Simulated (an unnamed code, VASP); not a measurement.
## TePtS in two plane-wave programs

Aim: how closely do two programs agree when they are given the same cell, functional and k mesh? The cell is taken from a series of runs on this material, whose earlier steps may have relaxed, scaled, displaced or heated it; both programs get it as it stands.

Program: the unnamed code. Level of theory: plane waves, with VASP 6.6.1 beside it; PBE. Results are calculated unless marked as measured.

### 1. The starting structure

The cell holds 3 atoms: 1 Pt, 1 S and 1 Te. Cell: a = 4.001 Å, b = 3.859 Å, c = 30.000 Å, α = 90.0°, β = 90.0°, γ = 121.2°. Vacuum lies along c.

### 2. VASP: zone-centre phonons, PBE, pair 1

Second derivatives magnify differences that forces hide, and they need a tight electronic threshold.

Lines of VASP's logs that name or quote its potential files are left out.

Contents of INCAR:

```
SYSTEM = TePtS
PREC = Accurate
ENCUT = 500
EDIFF = 1E-08
NELM = 120
ISMEAR = 0
SIGMA = 0.01
LREAL = .FALSE.
ALGO = Normal
GGA = PE
NBANDS = 17
LASPH = .TRUE.
LORBIT = 11
LWAVE = .FALSE.
LCHARG = .FALSE.
ISIF = 2
IBRION = 8
GGA_COMPAT = .FALSE.
EFERMI = MIDGAP
NELMDL = -8
KPAR = 2
```

Contents of POSCAR:

```
TePtS
1.0
    4.0012332127      0.0000000000      0.0000000000
   -2.0006166064      3.3001615320      0.0000000000
    0.0000000000      0.0000000000     30.0000000000
Pt S Te
1 1 1
Direct
    0.0017000450      0.0034000900      0.3346802975
    0.3364709930      0.6729419861      0.3729673668
    0.6618289618      0.3236579237      0.2890190025
```

Contents of KPOINTS:

```
Automatic mesh
0
Gamma
9 9 1
0 0 0
```

PAW data sets: Pt, S and Te (PBE family, release 64).

Command:

```console
$ mpirun -np 2 vasp_std
```

Numbers of over 12 decimals in the logs are rounded to 6 here.

Log:

```text
[banner, memory and clock lines left out]
running    2 mpi-ranks, on    1 nodes
 distrk:  each k-point on    1 cores,    2 groups
 distr:  one band on    1 cores,    1 groups

 POSCAR found type information on POSCAR PtS Te
 POSCAR found :  3 types and       3 ions
 LDA part: xc-table for (Slater+PW92), standard interpolation
 POSCAR, INCAR and KPOINTS ok, starting setup
 FFT: planning ... GRIDC
 FFT: planning ... GRID_SOFT
 FFT: planning ... GRID
 WAVECAR not read
 entering main loop
       N       E                     dE             d eps       ncg     rms          rms(c)
DAV:   1     0.168087682933E+03    0.16809E+03   -0.64035E+03   850   0.859E+02
DAV:   2     0.586378487762E+01   -0.16222E+03   -0.15393E+03  1443   0.151E+02
DAV:   3    -0.147734654897E+02   -0.20637E+02   -0.20448E+02  1079   0.683E+01
DAV:   4    -0.151747160473E+02   -0.40125E+00   -0.40020E+00  1191   0.116E+01
DAV:   5    -0.151832179878E+02   -0.85019E-02   -0.85001E-02  1273   0.167E+00
DAV:   6    -0.151834668878E+02   -0.24890E-03   -0.24890E-03  1239   0.228E-01
DAV:   7    -0.151834686008E+02   -0.17130E-05   -0.17130E-05  1290   0.200E-02
DAV:   8    -0.151834686417E+02   -0.40895E-07   -0.40791E-07  1239   0.262E-03    0.127E+01
DAV:   9    -0.143485259506E+02    0.83494E+00   -0.56737E+00  1168   0.216E+01    0.866E+00
DAV:  10    -0.141937167667E+02    0.15481E+00   -0.16872E+00  1067   0.114E+01    0.351E+00
DAV:  11    -0.141429429272E+02    0.50774E-01   -0.15690E-01  1141   0.332E+00    0.810E-01
DAV:  12    -0.141385500490E+02    0.43929E-02   -0.31070E-02  1225   0.138E+00    0.391E-01
DAV:  13    -0.141388760223E+02   -0.32597E-03   -0.28625E-03  1152   0.397E-01    0.140E-01
DAV:  14    -0.141390158919E+02   -0.13987E-03   -0.70894E-04  1200   0.225E-01    0.470E-02
[...]
DAV:  25    -0.141394232388E+02   -0.15354E-05   -0.50464E-08   921   0.546E-04    0.378E-04
DAV:  26    -0.141394239017E+02   -0.66295E-06   -0.40793E-09   977   0.236E-04    0.264E-04
DAV:  27    -0.141394242589E+02   -0.35718E-06   -0.64591E-09   885   0.222E-04    0.181E-04
DAV:  28    -0.141394242893E+02   -0.30396E-07    0.14435E-10   992   0.626E-05    0.149E-04
DAV:  29    -0.141394244199E+02   -0.13062E-06   -0.34751E-10   790   0.848E-05    0.532E-05
DAV:  30    -0.141394244500E+02   -0.30058E-07    0.19587E-10   906   0.431E-05    0.417E-05
DAV:  31    -0.141394244693E+02   -0.19374E-07    0.23624E-10   775   0.283E-05    0.112E-05
DAV:  32    -0.141394244785E+02   -0.91434E-08    0.28347E-10   839   0.181E-05
   1 F= -.14139424E+02 E0= -.14139424E+02  d E =0.000000E+00
 Linear response reoptimize wavefunctions to high precision
DAV:   1    -0.141394244818E+02   -0.33008E-08    0.29678E-10   835   0.104E-05
DAV:   2    -0.141394244817E+02    0.59117E-10    0.29245E-10  1024   0.266E-06
 Linear response DOF=           9
 Linear response progress:
  Degree of freedom:   1/  9
       N       E                     dE             d eps       ncg     rms          rms(c)
RMM:   1    -0.255097322144E+00   -0.25510E+00   -0.25746E-01  2552   0.333E+00
RMM:   2    -0.248932814015E+00    0.61645E-02   -0.73719E-03  2148   0.523E-01    0.206E-01
RMM:   3    -0.248831102376E+00    0.10171E-03   -0.37302E-04  2112   0.124E-01    0.128E-01
RMM:   4    -0.249360677004E+00   -0.52957E-03   -0.62909E-04  2225   0.142E-01    0.210E-02
RMM:   5    -0.249310364959E+00    0.50312E-04   -0.39278E-05  2232   0.387E-02    0.981E-03
RMM:   6    -0.249300774088E+00    0.95909E-05   -0.11922E-05  2355   0.181E-02    0.233E-03
RMM:   7    -0.249290864913E+00    0.99092E-05   -0.13394E-06  2437   0.716E-03    0.145E-03
RMM:   8    -0.249281987155E+00    0.88778E-05   -0.18326E-07  2385   0.204E-03    0.343E-04
RMM:   9    -0.249279571217E+00    0.24159E-05   -0.13034E-07  2513   0.822E-04    0.216E-04
RMM:  10    -0.249280544998E+00   -0.97378E-06   -0.13464E-07  2455   0.529E-04    0.442E-05
RMM:  11    -0.249280713360E+00   -0.16836E-06   -0.57794E-08  2512   0.149E-04    0.190E-05
[...]
first order change of Fermi-energy  -0.26130E+00
 force on displaced ion       1 direction 3 :   0.000  -0.482 -14.217
 Linear response progress:
  Degree of freedom:   4/  9
       N       E                     dE             d eps       ncg     rms          rms(c)
RMM:   1    -0.102057328448E+00   -0.10206E+00    0.22764E-02  3358   0.200E+00
RMM:   2    -0.100197931820E+00    0.18594E-02   -0.28031E-03  2311   0.317E-01    0.134E-01
RMM:   3    -0.100243731249E+00   -0.45799E-04   -0.13207E-04  2244   0.699E-02    0.710E-02
RMM:   4    -0.100380264976E+00   -0.13653E-03   -0.46711E-05  2327   0.379E-02    0.114E-02
RMM:   5    -0.100379465329E+00    0.79965E-06   -0.35708E-06  2447   0.892E-03    0.448E-03
RMM:   6    -0.100363701772E+00    0.15764E-04   -0.62088E-07  2449   0.338E-03    0.108E-03
RMM:   7    -0.100368105461E+00   -0.44037E-05   -0.27467E-08  2476   0.104E-03    0.512E-04
RMM:   8    -0.100369958531E+00   -0.18531E-05   -0.43106E-08  2491   0.492E-04    0.182E-04
RMM:   9    -0.100370031175E+00   -0.72643E-07    0.33183E-09  2524   0.162E-04    0.668E-05
RMM:  10    -0.100369918431E+00    0.11274E-06    0.36643E-08  2477   0.120E-04    0.141E-05
RMM:  11    -0.100369960257E+00   -0.41826E-07   -0.12738E-09  2614   0.525E-05    0.887E-06
[...]
RMM:   1    -0.134865814410E+00   -0.13487E+00    0.75699E-03  1986   0.188E+00
RMM:   2    -0.133044811204E+00    0.18210E-02   -0.24870E-03  1404   0.297E-01    0.189E-01
RMM:   3    -0.132915496060E+00    0.12932E-03   -0.20220E-04  1401   0.743E-02    0.115E-01
RMM:   4    -0.132901016916E+00    0.14479E-04   -0.57249E-05  1491   0.469E-02    0.183E-02
RMM:   5    -0.132930560804E+00   -0.29544E-04   -0.22471E-05  1479   0.260E-02    0.116E-02
RMM:   6    -0.132937246608E+00   -0.66858E-05   -0.18862E-06  1473   0.745E-03    0.425E-03
RMM:   7    -0.132943296164E+00   -0.60496E-05   -0.37311E-07  1511   0.311E-03    0.105E-03
RMM:   8    -0.132939934232E+00    0.33619E-05   -0.56516E-08  1507   0.113E-03    0.519E-04
RMM:   9    -0.132940700939E+00   -0.76671E-06   -0.12727E-08  1533   0.408E-04    0.149E-04
RMM:  10    -0.132941600571E+00   -0.89963E-06    0.66525E-09  1542   0.180E-04    0.986E-05
RMM:  11    -0.132942686385E+00   -0.10858E-05    0.75438E-08  1514   0.187E-04    0.430E-05
RMM:  12    -0.132942954870E+00   -0.26849E-06    0.35552E-07  1571   0.155E-04    0.280E-05
RMM:  13    -0.132943725918E+00   -0.77105E-06   -0.25937E-07  1601   0.191E-04    0.160E-05
RMM:  14    -0.132943911529E+00   -0.18561E-06   -0.13083E-07  1623   0.103E-04    0.907E-06
RMM:  15    -0.132943933130E+00   -0.21601E-07   -0.65177E-08  1599   0.650E-05    0.493E-06
RMM:  16    -0.132943930114E+00    0.30159E-08   -0.58695E-08  1669   0.783E-05    0.448E-06
 first order change of Fermi-energy  -0.69719E+00
 force on displaced ion       2 direction 3 :   0.000  -0.176  -7.792
 Linear response progress:
  Degree of freedom:   7/  9
       N       E                     dE             d eps       ncg     rms          rms(c)
RMM:   1    -0.416311477033E-01   -0.41631E-01    0.33881E-02  3468   0.105E+00
RMM:   2    -0.413514342279E-01    0.27971E-03   -0.18560E-03  2352   0.222E-01    0.930E-02
RMM:   3    -0.412872345134E-01    0.64200E-04   -0.82227E-05  2280   0.566E-02    0.602E-02
RMM:   4    -0.412306318012E-01    0.56603E-04   -0.15889E-05  2377   0.340E-02    0.798E-03
RMM:   5    -0.412225378749E-01    0.80939E-05    0.67657E-07  2460   0.721E-03    0.446E-03
RMM:   6    -0.412156600179E-01    0.68779E-05   -0.43264E-07  2445   0.304E-03    0.119E-03
RMM:   7    -0.412153032871E-01    0.35673E-06   -0.12733E-08  2492   0.810E-04    0.649E-04
RMM:   8    -0.412152593971E-01    0.43890E-07    0.47629E-08  2492   0.375E-04    0.305E-04
RMM:   9    -0.412152151473E-01    0.44250E-07    0.42342E-08  2502   0.152E-04    0.106E-04
RMM:  10    -0.412151994573E-01    0.15690E-07   -0.11098E-08  2515   0.862E-05    0.144E-05
RMM:  11    -0.412152191959E-01   -0.19739E-07   -0.43354E-09  2577   0.310E-05    0.529E-06
RMM:  12    -0.412152327817E-01   -0.13586E-07    0.76648E-10  2556   0.191E-05    0.304E-06
RMM:  13    -0.412152447298E-01   -0.11948E-07    0.71679E-09  2532   0.175E-05    0.111E-06
RMM:  14    -0.412152453809E-01   -0.65102E-09    0.32377E-09  2393   0.152E-05    0.515E-07
 first order change of Fermi-energy  -0.63303E-03
 force on displaced ion       3 direction 1 :  -7.926   0.002  -0.000
 Linear response progress:
  Degree of freedom:   8/  9
       N       E                     dE             d eps       ncg     rms          rms(c)
RMM:   1    -0.409079489795E-01   -0.40908E-01    0.30288E-02  2115   0.104E+00
RMM:   2    -0.406175277468E-01    0.29042E-03   -0.17615E-03  1435   0.218E-01    0.901E-02
RMM:   3    -0.405504854858E-01    0.67042E-04   -0.88135E-05  1410   0.555E-02    0.578E-02
RMM:   4    -0.404903005118E-01    0.60185E-04   -0.28527E-05  1437   0.333E-02    0.899E-03
RMM:   5    -0.404816906160E-01    0.86099E-05   -0.30871E-06  1519   0.102E-02    0.490E-03
RMM:   6    -0.404778555633E-01    0.38351E-05   -0.73713E-07  1509   0.438E-03    0.272E-03
RMM:   7    -0.404743971290E-01    0.34584E-05   -0.10838E-07  1511   0.197E-03    0.835E-04
RMM:   8    -0.404742386057E-01    0.15852E-06   -0.11222E-08  1535   0.647E-04    0.429E-04
RMM:   9    -0.404741648460E-01    0.73760E-07    0.96759E-09  1525   0.341E-04    0.167E-04
RMM:  10    -0.404740858453E-01    0.79001E-07    0.14863E-08  1550   0.110E-04    0.743E-05
RMM:  11    -0.404740802173E-01    0.56280E-08    0.34572E-08  1532   0.803E-05    0.146E-05
 first order change of Fermi-energy  -0.19597E+00
 force on displaced ion       3 direction 2 :   0.000  -8.202  -0.270
 Linear response progress:
  Degree of freedom:   9/  9
       N       E                     dE             d eps       ncg     rms          rms(c)
RMM:   1    -0.766231601210E-01   -0.76623E-01    0.25425E-02  1999   0.103E+00
RMM:   2    -0.757777696143E-01    0.84539E-03   -0.13822E-03  1397   0.210E-01    0.139E-01
RMM:   3    -0.755671001237E-01    0.21067E-03   -0.13522E-04  1455   0.612E-02    0.956E-02
RMM:   4    -0.754160998092E-01    0.15100E-03   -0.12106E-04  1535   0.553E-02    0.222E-02
RMM:   5    -0.754273854680E-01   -0.11286E-04   -0.19839E-05  1513   0.232E-02    0.139E-02
RMM:   6    -0.754444590837E-01   -0.17074E-04   -0.40269E-06  1520   0.899E-03    0.499E-03
RMM:   7    -0.754501048118E-01   -0.56457E-05   -0.28708E-07  1534   0.315E-03    0.197E-03
RMM:   8    -0.754498283527E-01    0.27646E-06   -0.16152E-07  1531   0.220E-03    0.113E-03
RMM:   9    -0.754524196534E-01   -0.25913E-05   -0.27305E-08  1539   0.700E-04    0.777E-04
RMM:  10    -0.754538401978E-01   -0.14205E-05   -0.95515E-09  1554   0.349E-04    0.520E-04
RMM:  11    -0.754585773379E-01   -0.47371E-05   -0.80390E-08  1573   0.758E-04    0.180E-04
RMM:  12    -0.754599690472E-01   -0.13917E-05   -0.31725E-08  1606   0.358E-04    0.206E-04
RMM:  13    -0.754610768773E-01   -0.11078E-05   -0.14617E-07  1614   0.327E-04    0.652E-05
RMM:  14    -0.754611108232E-01   -0.33946E-07   -0.45771E-07  1637   0.134E-04    0.324E-05
RMM:  15    -0.754611650166E-01   -0.54193E-07   -0.49417E-07  1662   0.134E-04    0.147E-05
RMM:  16    -0.754611686915E-01   -0.36748E-08   -0.30331E-07  1679   0.967E-05    0.248E-05
RMM:  17    -0.754612192446E-01   -0.50553E-07   -0.16307E-08  1685   0.819E-05    0.576E-06
RMM:  18    -0.754612505174E-01   -0.31273E-07   -0.51387E-08  1667   0.580E-05    0.584E-06
RMM:  19    -0.754612610894E-01   -0.10572E-07   -0.25753E-08  1602   0.478E-05    0.363E-06
RMM:  20    -0.754612681713E-01   -0.70818E-08   -0.34463E-08  1566   0.411E-05    0.103E-06
 first order change of Fermi-energy   0.95844E+00
 force on displaced ion       3 direction 3 :   0.000  -0.273  -9.283
 Linear response finished
```

OUTCAR, selected parts (step 2):

```text
ion  position               nearest neighbor table
   1  0.002  0.003  0.335-   2 2.49   2 2.55   2 2.55   3 2.63   3 2.64   3 2.64
   2  0.336  0.673  0.373-   1 2.49   1 2.55   1 2.55
   3  0.662  0.324  0.289-   1 2.63   1 2.64   1 2.64

  LATTYP: Found a base centered orthorhombic cell.
 ALAT       =     4.0012332127
 B/A-ratio  =     1.6495721977
 C/A-ratio  =     7.4976884388

 Subroutine GETGRP returns: Found  2 space group operations
 (whereof  2 operations were pure point group operations)

The static configuration has the point symmetry C_1h.

 Found     25 irreducible k-points:

   k-points           NKPTS =     25   k-points in BZ     NKDIM =     25   number of bands    NBANDS=     17

   dimension x,y,z NGX =    30 NGY =   28 NGZ =  224
   dimension x,y,z NGXF=    60 NGYF=   56 NGZF=  448

   ENCUT  =  500.0 eV  36.75 Ry    6.06 a.u.   7.30  7.04 54.70*2*pi/ulx,y,z

   NELECT =      22.0000    total number of electrons

 k-points in reciprocal lattice and weights: Automatic mesh
   0.00000000  0.00000000  0.00000000       0.012
   0.11111111  0.00000000  0.00000000       0.049
   0.22222222  0.00000000  0.00000000       0.049
   0.33333333  0.00000000  0.00000000       0.049
   0.44444444  0.00000000  0.00000000       0.049
   0.00000000  0.11111111  0.00000000       0.025
   0.11111111  0.11111111  0.00000000       0.049
   0.22222222  0.11111111  0.00000000       0.049
   0.33333333  0.11111111  0.00000000       0.049
[...]
0.00000000  0.44444444  0.00000000       0.025
   0.11111111  0.44444444  0.00000000       0.025

 average (electrostatic) potential at core
       1 -77.7006       2 -94.7634       3 -98.0187

  Total       -2.5991398     -0.7531830     -0.0892312      0.0000000     -0.0050249      0.0000000
  in kB      -10.5121102     -3.0462164     -0.3608916      0.0000000     -0.0203230      0.0000000
  external PRESSURE =      -4.6397394 kB  Pullay stress =       0.0000000 kB

  energy-cutoff  :      500.00
  volume of cell :      396.14
      direct lattice vectors                 reciprocal lattice vectors
     4.001233213  0.000000000  0.000000000     0.249922948  0.151507735  0.000000000
    -2.000616606  3.300161532  0.000000000     0.000000000  0.303015471  0.000000000
     0.000000000  0.000000000 30.000000000     0.000000000  0.000000000  0.033333333

 POSITION                                       TOTAL-FORCE (eV/Angst)
 -----------------------------------------------------------------------------------
     -0.00000      0.01122     10.04041         0.000000     -0.000290      0.002638
     -0.00000      2.22082     11.18902         0.000000     -0.001928     -0.026768
      2.00062      1.06812      8.67057        -0.000000      0.002218      0.024129
 -----------------------------------------------------------------------------------
    total drift:                                0.000003      0.000059     -0.000195

 Eigenvectors and eigenvalues of the dynamical matrix
 ----------------------------------------------------

   1 f  =    8.207759 THz    51.570868 2PiTHz  273.781357 cm-1    33.944547 meV
             X         Y         Z           dx          dy          dz
     -0.000000  0.011221 10.040409    -0.000000    0.035328    0.366194
     -0.000000  2.220817 11.189021     0.000000   -0.084684   -0.925932
      2.000617  1.068123  8.670570     0.000000   -0.001188    0.011413

   2 f  =    7.011456 THz    44.054276 2PiTHz  233.876992 cm-1    28.997038 meV
             X         Y         Z           dx          dy          dz
     -0.000000  0.011221 10.040409    -0.000000    0.393415   -0.017438
     -0.000000  2.220817 11.189021     0.000000   -0.913880    0.091432
      2.000617  1.068123  8.670570     0.000000   -0.028172   -0.024289

   3 f  =    6.183013 THz    38.849017 2PiTHz  206.243116 cm-1    25.570876 meV
             X         Y         Z           dx          dy          dz
     -0.000000  0.011221 10.040409    -0.423739   -0.000000   -0.000000
     -0.000000  2.220817 11.189021     0.902982    0.000000   -0.000000
      2.000617  1.068123  8.670570     0.071192    0.000000    0.000000

   4 f  =    5.284781 THz    33.205255 2PiTHz  176.281303 cm-1    21.856086 meV
             X         Y         Z           dx          dy          dz
     -0.000000  0.011221 10.040409     0.000000   -0.111159   -0.547611
     -0.000000  2.220817 11.189021     0.000000   -0.084029   -0.203756
      2.000617  1.068123  8.670570    -0.000000    0.179503    0.779081

   5 f  =    4.932163 THz    30.989692 2PiTHz  164.519235 cm-1    20.397776 meV
             X         Y         Z           dx          dy          dz
     -0.000000  0.011221 10.040409    -0.000000    0.530897   -0.126080
     -0.000000  2.220817 11.189021    -0.000000    0.245294   -0.048819
      2.000617  1.068123  8.670570     0.000000   -0.779213    0.180350

   6 f  =    4.857532 THz    30.520775 2PiTHz  162.029836 cm-1    20.089130 meV
             X         Y         Z           dx          dy          dz
     -0.000000  0.011221 10.040409     0.520218    0.000000   -0.000000
     -0.000000  2.220817 11.189021     0.306954    0.000000   -0.000000
      2.000617  1.068123  8.670570    -0.796965   -0.000000    0.000000

   7 f/i=    0.000510 THz     0.003202 2PiTHz    0.016996 cm-1     0.002107 meV
             X         Y         Z           dx          dy          dz
     -0.000000  0.011221 10.040409     0.741498    0.000000    0.000000
     -0.000000  2.220817 11.189021     0.300670    0.000000    0.000000
      2.000617  1.068123  8.670570     0.599816    0.000000    0.000000

   8 f/i=    0.000531 THz     0.003335 2PiTHz    0.017706 cm-1     0.002195 meV
             X         Y         Z           dx          dy          dz
     -0.000000  0.011221 10.040409     0.000000    0.109850   -0.733321
     -0.000000  2.220817 11.189021     0.000000    0.044561   -0.297328
      2.000617  1.068123  8.670570     0.000000    0.088856   -0.593201

   9 f/i=    0.000875 THz     0.005496 2PiTHz    0.029175 cm-1     0.003617 meV
             X         Y         Z           dx          dy          dz
     -0.000000  0.011221 10.040409     0.000000   -0.733281   -0.109837
     -0.000000  2.220817 11.189021     0.000000   -0.297381   -0.044554
      2.000617  1.068123  8.670570     0.000000   -0.593224   -0.088875

 ELASTIC MODULI CONTR FROM IONIC RELAXATION (kBar)
 Direction    XX          YY          ZZ          XY          YZ          ZX
 --------------------------------------------------------------------------------
 XX        -119.3745    -70.5541   -110.1069      0.0000     40.6559     -0.0000
 YY         -70.5541   -137.2164   -114.8775      0.0000    -64.3172      0.0000
 ZZ        -110.1069   -114.8775   -130.8341      0.0000     -2.7379      0.0000
 XY           0.0000      0.0000      0.0000    -25.3438      0.0000     41.5783
 YZ          40.6559    -64.3172     -2.7379      0.0000   -110.4490      0.0000
 ZX          -0.0000      0.0000      0.0000     41.5783      0.0000    -81.7807
 --------------------------------------------------------------------------------
```

(Continued in part 2 of 3.)

[Lines on the potential files, build, host, timing and source positions are cut from VASP's logs without a mark.]

[Logs are printed without paths, hosts, clocks, repeated set-up lines and the standing remarks that a program may print on its own settings, such as how far it seeks lower states.]

[Hosts, paths, dates, database ids (printed as entryN), source tags and the programs' standing remarks are cut or masked in the printed files.]

[VASP runs that did not converge can be left out without a line of their own.]
